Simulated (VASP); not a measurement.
Method: r2SCAN meta-GGA, VASP's PBE PAW potentials (set 64) (plane waves; VASP).

VASP input:

INCAR:
```
ALGO = Normal
EDIFF = 1E-6
EDIFFG = -0.01
ENCUT = 520
IBRION = 2
ISIF = 3
ISMEAR = 1
ISPIN = 2
LASPH = .TRUE.
LCHARG = .FALSE.
LMAXMIX = 4
LMIXTAU = .TRUE.
LORBIT = 10
LREAL = .FALSE.
LWAVE = .FALSE.
MAGMOM = 0.1 2.6
METAGGA = R2SCAN
NELM = 100
NSW = 60
PREC = Accurate
SIGMA = 0.1
SYSTEM = VO
```

**KPOINTS**
```
Automatic mesh
0
Gamma
13 13 13
0 0 0
```

POSCAR:
```
VO
1
    0.0000000000     2.1813129173     2.1813129173
    2.1813129173     0.0000000000     2.1813129173
    2.1813129173     2.1813129173     0.0000000000
O V
1 1
Direct
  0.0000000000   0.0000000000   0.0000000000
  0.5000000000   0.5000000000   0.5000000000
```

POTCAR, in this order: O V_sv (PBE.64 set). Program: vasp_std.

Output of the run:

**OSZICAR**
```
       N       E                     dE             d eps       ncg     rms          rms(c)
DAV:   1     0.172252266599E+03    0.17225E+03   -0.11748E+04  4760   0.151E+03
DAV:   2    -0.230297636672E+02   -0.19528E+03   -0.19016E+03  5178   0.442E+02
DAV:   3    -0.310088879898E+02   -0.79791E+01   -0.78530E+01  5378   0.928E+01
DAV:   4    -0.310958665978E+02   -0.86979E-01   -0.86922E-01  4938   0.946E+00
DAV:   5    -0.310966045968E+02   -0.73800E-03   -0.73800E-03  5286   0.876E-01    0.202E+01
DAV:   6    -0.235364820223E+02    0.75601E+01   -0.27484E+01  5364   0.607E+01    0.110E+01
DAV:   7    -0.239088887567E+02   -0.37241E+00   -0.24233E+00  4746   0.221E+01    0.579E+00
DAV:   8    -0.240908291304E+02   -0.18194E+00   -0.35179E-01  4872   0.844E+00    0.351E+00
DAV:   9    -0.240885242050E+02    0.23049E-02   -0.17416E-01  4758   0.558E+00    0.181E+00
DAV:  10    -0.241091807745E+02   -0.20657E-01   -0.70898E-02  4904   0.380E+00    0.694E-01
DAV:  11    -0.241096631619E+02   -0.48239E-03   -0.31204E-03  4908   0.702E-01    0.364E-01
DAV:  12    -0.241100407134E+02   -0.37755E-03   -0.28086E-03  4884   0.529E-01    0.979E-02
DAV:  13    -0.241102966884E+02   -0.25598E-03   -0.15459E-04  4896   0.151E-01    0.682E-02
DAV:  14    -0.241101830788E+02    0.11361E-03   -0.41890E-05  5010   0.605E-02    0.293E-02
DAV:  15    -0.241102728649E+02   -0.89786E-04   -0.19062E-05  4728   0.636E-02    0.115E-02
DAV:  16    -0.241102452692E+02    0.27596E-04   -0.12513E-06  3892   0.145E-02    0.300E-03
DAV:  17    -0.241102455631E+02   -0.29386E-06   -0.42404E-07  2412   0.891E-03
   1 F= -.24110246E+02 E0= -.24110220E+02  d E =-.241102E+02  mag=     2.9315
       N       E                     dE             d eps       ncg     rms          rms(c)
DAV:   1    -0.241328808171E+02   -0.22636E-01   -0.55826E-01  4704   0.107E+01    0.131E+00
DAV:   2    -0.241107172579E+02    0.22164E-01   -0.53224E-02  4704   0.308E+00    0.504E-01
DAV:   3    -0.241090493013E+02    0.16680E-02   -0.13604E-02  4704   0.119E+00    0.217E-01
DAV:   4    -0.241101827875E+02   -0.11335E-02   -0.83801E-04  4956   0.349E-01    0.674E-02
DAV:   5    -0.241101719385E+02    0.10849E-04   -0.49288E-05  5088   0.841E-02    0.370E-02
DAV:   6    -0.241102933669E+02   -0.12143E-03   -0.24695E-05  5402   0.586E-02    0.201E-02
DAV:   7    -0.241102812612E+02    0.12106E-04   -0.71363E-06  5052   0.366E-02    0.365E-03
DAV:   8    -0.241102813403E+02   -0.79066E-07   -0.86250E-07  2664   0.888E-03
   2 F= -.24110281E+02 E0= -.24110319E+02  d E =-.357772E-04  mag=     2.9370
       N       E                     dE             d eps       ncg     rms          rms(c)
DAV:   1    -0.241166741040E+02   -0.63928E-02   -0.15466E-01  4704   0.559E+00    0.702E-01
DAV:   2    -0.241098775447E+02    0.67966E-02   -0.15068E-02  4704   0.164E+00    0.265E-01
DAV:   3    -0.241109428892E+02   -0.10653E-02   -0.37382E-03  4704   0.622E-01    0.107E-01
DAV:   4    -0.241106300190E+02    0.31287E-03   -0.24367E-04  4962   0.189E-01    0.355E-02
DAV:   5    -0.241106354306E+02   -0.54117E-05   -0.12775E-05  5070   0.442E-02    0.197E-02
DAV:   6    -0.241105410414E+02    0.94389E-04   -0.80989E-06  5316   0.338E-02    0.109E-02
DAV:   7    -0.241105627019E+02   -0.21661E-04   -0.20737E-06  4358   0.202E-02    0.201E-03
DAV:   8    -0.241105615858E+02    0.11161E-05   -0.36898E-07  2352   0.587E-03    0.977E-04
DAV:   9    -0.241105609634E+02    0.62237E-06   -0.34208E-08  2352   0.220E-03
   3 F= -.24110561E+02 E0= -.24110594E+02  d E =-.315400E-03  mag=     2.9349
       N       E                     dE             d eps       ncg     rms          rms(c)
DAV:   1    -0.241110067067E+02   -0.44512E-03   -0.10694E-02  4704   0.148E+00    0.178E-01
DAV:   2    -0.241106787297E+02    0.32798E-03   -0.99671E-04  4704   0.418E-01    0.641E-02
DAV:   3    -0.241104232392E+02    0.25549E-03   -0.26136E-04  4704   0.167E-01    0.281E-02
DAV:   4    -0.241105348757E+02   -0.11164E-03   -0.14223E-05  4962   0.458E-02    0.856E-03
DAV:   5    -0.241105366937E+02   -0.18180E-05   -0.92906E-07  3042   0.119E-02    0.468E-03
DAV:   6    -0.241105580039E+02   -0.21310E-04   -0.37315E-07  2550   0.858E-03    0.245E-03
DAV:   7    -0.241105518971E+02    0.61067E-05   -0.13888E-07  2352   0.576E-03    0.676E-04
DAV:   8    -0.241105530862E+02   -0.11890E-05   -0.18538E-08  2352   0.187E-03    0.231E-04
DAV:   9    -0.241105529411E+02    0.14510E-06   -0.36185E-09  2352   0.860E-04
   4 F= -.24110553E+02 E0= -.24110593E+02  d E =-.307378E-03  mag=     2.9355
```

### OUTCAR
```
------------------------ aborting loop because EDIFF is reached ----------------------------------------
  FORCE on cell =-STRESS in cart. coord.  units (eV):
  Direction    XX          YY          ZZ          XY          YZ          ZX
  --------------------------------------------------------------------------------------
  Total       -0.0004157     -0.0004157     -0.0004157     -0.0000000      0.0000000     -0.0000000
  in kB       -0.0318866     -0.0318866     -0.0318866     -0.0000000      0.0000000     -0.0000000
  external PRESSURE =      -0.0318866 kB  Pullay stress =       0.0000000 kB
  volume of cell :       20.89
      direct lattice vectors                 reciprocal lattice vectors
    -0.000000000  2.185773367  2.185773367    -0.228751987  0.228751987  0.228751987
     2.185773367  0.000000000  2.185773367     0.228751987 -0.228751987  0.228751987
     2.185773367  2.185773367  0.000000000     0.228751987  0.228751987 -0.228751987
 POSITION                                       TOTAL-FORCE (eV/Angst)
 -----------------------------------------------------------------------------------
      4.37155      4.37155      4.37155        -0.000000      0.000000      0.000000
      2.18577      2.18577      2.18577         0.000000     -0.000000     -0.000000
 -----------------------------------------------------------------------------------
    total drift:                                0.000000     -0.000000     -0.000000
  FREE ENERGIE OF THE ION-ELECTRON SYSTEM (eV)
  ---------------------------------------------------
  free  energy   TOTEN  =       -24.1105529411 eV

  energy  without entropy=      -24.1106719545  energy(sigma->0) =      -24.11059261

 total charge

# of ion       s       p       d       tot
------------------------------------------
    1        1.546   3.526   0.000   5.072
    2        2.143   6.125   3.155  11.423
--------------------------------------------------
tot          3.689   9.651   3.155  16.495

 magnetization (x)

# of ion       s       p       d       tot
------------------------------------------
    1        0.003   0.081   0.000   0.084
    2        0.016   0.010   2.587   2.612
--------------------------------------------------
tot          0.019   0.091   2.587   2.696

 reached required accuracy - stopping structural energy minimisation
```
(Selected blocks of OUTCAR.)

**CONTCAR**
```
VO
   1.00000000000000
    -0.0000000000000000    2.1857733673844812    2.1857733673844812
     2.1857733673844812    0.0000000000000000    2.1857733673844812
     2.1857733673844812    2.1857733673844812    0.0000000000000000
  O               V
     1     1
Direct
     1.0000000000000000    1.0000000000000000    1.0000000000000000
     0.5000000000000000    0.5000000000000000    0.5000000000000000
```

OUTCAR:
```
 val. band max:        9.6273843869   @ k =   0.4615   0.4615   0.0000

 cond. band min:       9.7341025779   @ k =   0.3846   0.3077   0.0000


 Fermi energy:         9.6338531325

 spin component 1

 k-point     1 :       0.0000    0.0000    0.0000
  band No.  band energies     occupation
      1     -57.9693      1.00000
      2     -30.7406      1.00000
      3     -30.7405      1.00000
      4     -30.7402      1.00000
      5     -12.8251      1.00000
      6       4.6795      1.00000
      7       4.6795      1.00000
      8       4.6795      1.00000
      9       7.5946      1.00000
     10       7.5946      1.00000
     11       7.5951      1.00000
     12      10.1637     -0.00000
     13      10.3669     -0.00000
     14      10.3672     -0.00000

 k-point     2 :       0.0769    0.0000    0.0000
  band No.  band energies     occupation
      1     -57.9674      1.00000
      2     -30.7570      1.00000
      3     -30.7421      1.00000
      4     -30.7420      1.00000
      5     -12.7677      1.00000
      6       4.2811      1.00000
      7       4.5246      1.00000
      8       4.5246      1.00000
      9       7.6899      1.00000
     10       7.6903      1.00000
     11       7.6941      1.00000
     12      10.5266     -0.00000
     13      10.5583     -0.00000
     14      10.5586     -0.00000

 k-point     3 :       0.1538    0.0000    0.0000
  band No.  band energies     occupation
      1     -57.9619      1.00000
      2     -30.8025      1.00000
      3     -30.7466      1.00000
      4     -30.7464      1.00000
      5     -12.6064      1.00000
      6       3.3881      1.00000
      7       4.1473      1.00000
      8       4.1474      1.00000
      9       7.9030      1.00000
     10       7.9382      1.00000
     11       7.9385      1.00000
     12      11.0623     -0.00000
     13      11.0626     -0.00000
     14      11.4078     -0.00000

...
```

The moments were started parallel, and other spin orders were not tried in this run.

The structure comes from a measured VO entry (Fm-3m) of the Crystallography Open Database, whose conditions weren't checked. This run relaxes it. Symmetry was kept, so distortions that lower it aren't found. The start is the result of an earlier pass.
